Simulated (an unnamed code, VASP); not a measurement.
## Cross-check of ZrSe2 (1T-ZrSe2 monolayer) between VASP and the unnamed code

Wanted: the spread between two codes on one cell, functional and k mesh. Of the first pair: The structure shown is the start of the unnamed-code relaxation below; VASP solves that cell, so the two are compared at the walk's first step.

Main program and level: unnamed code; plane waves, with VASP 6.6.1 beside it; PBE.

## Step 1: Starting point

The cell holds 3 atoms: 2 Se and 1 Zr. Cell: a = 3.800 Å, b = 3.800 Å, c = 30.727 Å, α = 90.0°, β = 90.0°, γ = 120.0°. Vacuum lies along c. The height across the vacuum is the one that the program set for its solve, not the one typed.

## Step 2: unnamed code: relaxation, PBE

The unnamed code runs on its default PAW (the set named soft_2) files.

The two programs are compared at the cell with which this relaxation starts, whose forces are those of its first step.

input.yaml reads:

```yaml
crystal:
  lattice:
    - [3.8, 0.0, 0.0]
    - [-1.9, 3.2908965344, 0.0]
    - [0.0, 0.0, 21.4633461679]
  atoms:
    - { symbol: Se, position: [0.6666666667, 0.3333333333, 0.4193195194] }
    - { symbol: Zr, position: [0.0, 0.0, 0.5] }
    - { symbol: Se, position: [0.3333333333, 0.6666666667, 0.5806804806] }
  periodic: [true, true, false]
kpoints:
  mp_grid: { grid: [9, 9, 1] }
hamiltonian:
  xc: pbe
scf:
  occupations: { method: fermi_dirac, width: 0.05 }
relax:
  f_tol: 0.01
  max_steps: 90
  cell: {}
```

The run is started by

```console
dft run input.yaml --threads 4 --pin off --max-ram 8192MiB --backend cpu --events-out ev --progress --plain --runs-dir out
```

Numbers of over 12 decimals in the logs are rounded to 6 here.

Output:

```text
Warning: crystal.periodic: the lattice vector that does not repeat stood 0.000° off the slab's normal, 21.463 Å along it as the deck builds it. The run solves the slab on a vector along the normal, 30.727 Å long, with every atom where it was (on the deck's vector they left 18.00 Å outside them, and the widest stretch free of ions among them is 1.73 Å). A fractional position that the run reports is one of the run's ce [...]
crystal.periodic: the lattice vector that does not repeat stood 0.000° off the slab's normal, 21.463 Å along it as the deck builds it. The run solves the slab on a vector along the normal, 30.727 Å long, with every atom where it was (on the deck's vector they left 18.00 Å outside them, and the widest stretch free of ions among them is 1.73 Å). A fractional position that the run reports is one of the run's cell, which [...]
Engine: dft, x86_64-unknown-linux-gnu
Pseudopotentials: kind: paw
Pseudopotential: Se, paw, valence charge 16, recommended cutoff 420 eV (normal), Se.paw
Pseudopotential: Zr, paw, valence charge 12, recommended cutoff 420 eV (normal), Zr.paw
Functional definition: PBE
  parameter kappa = 0.804
  parameter beta = 0.066725
  exchange = pbe_x(kappa = kappa, mu = beta*pi^2/3)
  correlation = pbe_c(beta = beta)
Crystal: 3 atoms, lattice volume = 384.250 Å³
Basis set: ecut = 420 eV, 7519 PW (Γ), exchange–correlation on 54×54×432 points (8 copies of the dense FFT grid, shifted against one another)
Bands: 27, of which v1, the nominal top of the filled ones, is band 22 counted from 1 (21 counted from 0)
Symmetry: 12 space group operations
Space group: P-3m1 (ITA 164), of the structure as read, at distance tolerance 7.3e-5 Å
k-points: 12 of 81
Non-local potential: Se, projectors of the file, l = 0: 2, l = 1: 2, l = 2: 3, l = 3: 1
Non-local potential: Zr, projectors of the file, l = 0: 3, l = 1: 2, l = 2: 2, l = 3: 2
PAW form: soft (Blöchl's): semilocal exchange-correlation on the pseudo side does not see the compensation charge
PAW one-centre angular grid: Se, 590 points (default); XC on 64 Gauss nodes
PAW one-centre angular grid: Zr, 590 points (default); XC on 64 Gauss nodes
Initial density: superposition of atomic densities (neutral atoms: chi_scale 0, normalization atom), corrected by the library's trained network
Initial wavefunctions: pseudopotential atomic-orbital guess
Functional: x = pbe(κ = 0.804, μ = 0.219515), c = pbe(β = 0.066725)
SCF iter   1: F=—  HF=-15125.857515 eV  |F-HF|=—  |Δ(HF+E_count)|=         —  Δρ=6.11e-4  dr2=2.65e-3  ethr=1.77e-3  ⟨swp⟩=11.0  Hψ=1780  notcnv=0
preconditioner: auto → LDOS  [insulator: Δε(μ)=0.173 eV  Ē_g=7.345 eV  σ=0.050 eV  W_gap=0.66  n_scr=18 (ndim 8)  ℏωp=7.6 eV  f_vac=0.769  D(μ)=0.42/eV (n_scr^D=4)  ε∞_Penn≈2.1  β→1.0]
[...]
SCF iter   2: F=—  HF=-15126.054961 eV  |F-HF|=—  |Δ(HF+E_count)|=   2.62e-2  Δρ=3.14e-3  dr2=1.01e-1  ethr=5.62e-4  ⟨swp⟩=3.5  Hψ=573  notcnv=0
SCF iter   3: F=—  HF=-15126.036820 eV  |F-HF|=—  |Δ(HF+E_count)|=   1.81e-2  Δρ=1.12e-3  dr2=5.29e-3  ethr=2.29e-4  ⟨swp⟩=3.0  Hψ=590  notcnv=0
SCF iter   4: F=—  HF=-15126.035849 eV  |F-HF|=—  |Δ(HF+E_count)|=   9.70e-4  Δρ=3.08e-4  dr2=6.31e-4  ethr=1.20e-5  ⟨swp⟩=3.2  Hψ=516  notcnv=0
SCF iter   5: F=—  HF=-15126.035764 eV  |F-HF|=—  |Δ(HF+E_count)|=   8.57e-5  Δρ=7.77e-5  dr2=2.63e-5  ethr=1.43e-6  ⟨swp⟩=3.2  Hψ=594  notcnv=0
SCF iter   6: F=—  HF=-15126.035860 eV  |F-HF|=—  |Δ(HF+E_count)|=   9.62e-5  Δρ=2.22e-5  dr2=1.95e-6  ethr=5.97e-8  ⟨swp⟩=3.1  Hψ=591  notcnv=0
SCF iter   7: F=—  HF=-15126.035861 eV  |F-HF|=—  |Δ(HF+E_count)|=   1.09e-6  Δρ=5.95e-6  dr2=3.28e-7  ethr=6.82e-10  ⟨swp⟩=7.4  Hψ=1514  notcnv=0
SCF iter   8: F=-15126.035861 eV  HF=-15126.035861 eV  |F-HF|=2.82e-8  |Δ(HF+E_count)|=   1.11e-7  Δρ=1.53e-6  dr2=6.69e-9  ethr=6.82e-10  ⟨swp⟩=5.0  Hψ=1067  notcnv=0
SCF 2 converged in 8 iterations: F = -15126.035861 eV  dr2 = 6.69e-9
relax step   2: F+E_penalty+E_count = -15126.03586108 eV  Δ(F+E_penalty+E_count) = -1.821e-1 eV  max|allowed force component| = 4.984e-1 eV/Å  Δτ_max = 0.1949 Å  P = +1.352 N/m  Ω = 382.177 Å³  energy of the carried Pulay correction = +3.500e-5 eV  fix = [c, alpha, beta]  reactions: c +0.000 N/m  (8 SCF iters, dr2 threshold 3.00e-7 eV, accepted)
[...]
relax step   3: F+E_penalty+E_count = -15126.06042852 eV  Δ(F+E_penalty+E_count) = -2.457e-2 eV  max|allowed force component| = 5.043e-2 eV/Å  Δτ_max = 0.0494 Å  P = -0.147 N/m  Ω = 384.565 Å³  energy of the carried Pulay correction = -5.311e-6 eV  fix = [c, alpha, beta]  reactions: c -0.000 N/m  (6 SCF iters, dr2 threshold 3.00e-7 eV, accepted)
[...]
relax step   4: F+E_penalty+E_count = -15126.06070902 eV  Δ(F+E_penalty+E_count) = -2.805e-4 eV  max|allowed force component| = 1.621e-3 eV/Å  Δτ_max = 0.0044 Å  P = -0.012 N/m  Ω = 384.275 Å³  energy of the carried Pulay correction = -4.255e-7 eV  fix = [c, alpha, beta]  reactions: c -0.000 N/m  (5 SCF iters, dr2 threshold 1.59e-7 eV, accepted)
[...]
relax step   5: F+E_penalty+E_count = -15126.06070954 eV  Δ(F+E_penalty+E_count) = -5.195e-7 eV  max|allowed force component| = 1.616e-3 eV/Å  Δτ_max = 0.0000 Å  P = -0.010 N/m  Ω = 384.275 Å³  fix = [c, alpha, beta]  reactions: c -0.000 N/m  stress off target by 1.04e-2 N/m on what of the cell is left free  SCF on the basis re-selected at this cell (its energy is not comparable with the rows above)  (6 SCF iters)
basis re-selected at this cell: Δ(F+E_penalty+E_count) = -5.195e-7 eV, ΔP = +0.001 N/m vs the last step (what re-selecting the basis moved, of the pressure what is left beyond the Pulay correction that the steps carried, after the strain that the cell walked since its last selection, with what the two solves' SCF thresholds leave and, on support functions, any second-order correction that the steps lacked; it is no m [...]
SCF converged after 6 iterations
Free energy (F): -15126.060710 eV
Harris-Foulkes:  -15126.060710 eV  (|F-HF|=1.86e-10)
Internal energy: -15126.060425 eV  (E = F + TS)
E sigma→0 (E₀):  -15126.060567 eV
Entropy (-TS):   -0.000285 eV (-0.095 meV/atom)
Fermi energy:    -5.391034 eV
--- Per-component energies (eV) ---
  E_band       = -1523.577654
  E_kinetic    = 569.042489
  E_local      = -90131.862672  (includes V_loc(G=0)·N_el)
  E_nonlocal   = -1114.125042
  E_hartree    = 44590.803251
  E_xc         = -370.641178
  E_vxc        = -387.871634  (∫ρ·V_xc dr)
  E_paw        = -6775.277049  (= ΣΔE_a)
  E_vpaw       = 359.633263  (= ΣTr[D̂ρ^β])
  E_aug_tail   = -0.001171  (compensation charges beyond the density's cutoff)
  E_ewald      = 38106.000947
  E_smearing   = -0.000285  (= −TS)
  E_closure    = 0.000000  (closes the sum)
  Σ components = -15126.060710   (vs F -15126.060710, Δ=0.00e0)
--- Forces (eV/Å), atoms counted from 1 ---
  atom   1  Se     0.00000000     0.00000000     0.00161597
  atom   2  Zr     0.00000000    -0.00000000     0.00000000
  atom   3  Se     0.00000000    -0.00000000    -0.00161597
  max |Σ_I F_I| component: 9.25e-18 eV/Å
--- 2D stress c σ (N/m, compression-positive) ---
       -0.010355       0.000000      -0.000000
       -0.000000      -0.010355      -0.000000
       -0.000000      -0.000000      -0.000000
  P = ½ c Tr σ = -0.0104 N/m
--- Relaxed structure (4 steps of the walk, 4 accepted, 1 SCFs on fresh bases) ---
  F+E_penalty+E_count = -15126.06070954 eV   max|allowed force component| = 1.616e-3 eV/Å   (the final SCF, on the basis selected at the relaxed cell)
  cell:  # Å, volume = 384.2751 Å³
    - [3.800125, 0.0, 0]
    - [-1.900062, 3.291005, 0]
    - [0, 0, 30.726692]
  atoms:
    - { symbol: Se, position: [0.666667, 0.333333, 0.297786] }
    - { symbol: Zr, position: [0, 0, 0.349262] }
    - { symbol: Se, position: [0.333333, 0.666667, 0.400739] }
```

It took 5.5 s on 4 threads of AMD EPYC 9R14 (Zen 4), shared host; peak memory 0.84 GiB.

The column dr2 measures how far the density is from self-consistency, as an energy; F and HF (Harris–Foulkes) agree once it is small.

## Step 3: VASP: single point, PBE, start cell, pair 1

The same cell, functional, mesh and smearing now go to VASP, with its own data sets.

Lines of VASP's logs that name or quote its potential files are left out.

INCAR reads:

```
SYSTEM = ZrSe2
PREC = Accurate
ENCUT = 400
EDIFF = 1E-06
NELM = 120
ISMEAR = -1
SIGMA = 0.05
LREAL = .FALSE.
ALGO = Normal
GGA = PE
NBANDS = 18
LASPH = .TRUE.
LORBIT = 11
LWAVE = .FALSE.
LCHARG = .FALSE.
ISIF = 2
LDIPOL = .TRUE.
IDIPOL = 3
DIPOL = 0.5 0.5 0.349
LVHAR = .TRUE.
GGA_COMPAT = .FALSE.
EFERMI = MIDGAP
NELMDL = -8
```

POSCAR reads:

```
ZrSe2
1.0
    3.8000000000      0.0000000000      0.0000000000
   -1.9000000000      3.2908970000      0.0000000000
    0.0000000000      0.0000000000     30.7266920000
Se Zr
2 1
Direct
    0.6666667173      0.3333334346      0.2929049440
    0.3333332827      0.6666665654      0.4056195180
    0.0000000000      0.0000000000      0.3492622310
```

KPOINTS reads:

```
Automatic mesh
0
Gamma
9 9 1
0 0 0
```

Potentials, in the order of the species: Se and Zr_sv (PBE family, release 64).

The run is started by

```console
mpirun -np 1 vasp_std
```

Output:

```text
[banner, memory and clock lines left out]
running    1 mpi-ranks, on    1 nodes
 distrk:  each k-point on    1 cores,    1 groups
 distr:  one band on    1 cores,    1 groups

 POSCAR found type information on POSCAR SeZr
 POSCAR found :  2 types and       3 ions
 LDA part: xc-table for (Slater+PW92), standard interpolation
 POSCAR, INCAR and KPOINTS ok, starting setup
 FFT: planning ... GRIDC
 FFT: planning ... GRID_SOFT
 FFT: planning ... GRID
 WAVECAR not read
 entering main loop
       N       E                     dE             d eps       ncg     rms          rms(c)
DAV:   1     0.125662430230E+03    0.12566E+03   -0.88641E+03   592   0.766E+02
DAV:   2    -0.513977847383E+01   -0.13080E+03   -0.12806E+03   598   0.185E+02
DAV:   3    -0.208996737036E+02   -0.15760E+02   -0.15734E+02   790   0.559E+01
DAV:   4    -0.212939003222E+02   -0.39423E+00   -0.39368E+00   640   0.770E+00
DAV:   5    -0.213028894848E+02   -0.89892E-02   -0.89848E-02   696   0.112E+00
DAV:   6    -0.213030230178E+02   -0.13353E-03   -0.13350E-03   622   0.132E-01
DAV:   7    -0.213030271865E+02   -0.41688E-05   -0.41688E-05   688   0.204E-02
DAV:   8    -0.213030272966E+02   -0.11012E-06   -0.10992E-06   536   0.294E-03    0.108E+01
DAV:   9    -0.194905607655E+02    0.18125E+01   -0.77793E+00   486   0.136E+01    0.440E+00
DAV:  10    -0.194097556930E+02    0.80805E-01   -0.81954E-01   514   0.439E+00    0.212E+00
DAV:  11    -0.193937244506E+02    0.16031E-01   -0.18660E-01   526   0.241E+00    0.602E-01
DAV:  12    -0.193910322013E+02    0.26922E-02   -0.29063E-02   552   0.104E+00    0.256E-01
DAV:  13    -0.193900803430E+02    0.95186E-03   -0.54196E-03   632   0.423E-01    0.102E-01
DAV:  14    -0.193897352389E+02    0.34510E-03   -0.11639E-03   568   0.161E-01    0.366E-02
[...]
DAV:  18    -0.193898979946E+02   -0.46682E-04   -0.50502E-06   616   0.102E-02    0.661E-03
DAV:  19    -0.193900024323E+02   -0.10444E-03   -0.44630E-06   560   0.819E-03    0.293E-03
DAV:  20    -0.193900310937E+02   -0.28661E-04   -0.10919E-06   504   0.309E-03    0.247E-03
DAV:  21    -0.193900566951E+02   -0.25601E-04   -0.16343E-06   480   0.400E-03    0.119E-03
DAV:  22    -0.193900647079E+02   -0.80128E-05   -0.23779E-07   432   0.191E-03    0.643E-04
DAV:  23    -0.193900712171E+02   -0.65092E-05   -0.28109E-07   420   0.148E-03    0.295E-04
DAV:  24    -0.193900744221E+02   -0.32050E-05   -0.10683E-07   422   0.816E-04    0.269E-04
DAV:  25    -0.193900751664E+02   -0.74432E-06   -0.10332E-08   360   0.495E-04
   1 F= -.19390075E+02 E0= -.19388171E+02  d E =-.380828E-02
```

Hardware: 1 MPI rank of Intel Xeon at 2.60GHz (Ice Lake), shared host.

[end of part 1 of 2]

[Lines on the potential files, build, host, timing and source positions are cut from VASP's logs without a mark.]

[Logs are printed without paths, hosts, clocks, repeated set-up lines and the standing remarks that a program may print on its own settings, such as how far it seeks lower states.]

[Hosts, paths, dates, database ids (printed as entryN), source tags and the programs' standing remarks are cut or masked in the printed files.]

[VASP runs that did not converge can be left out without a line of their own.]
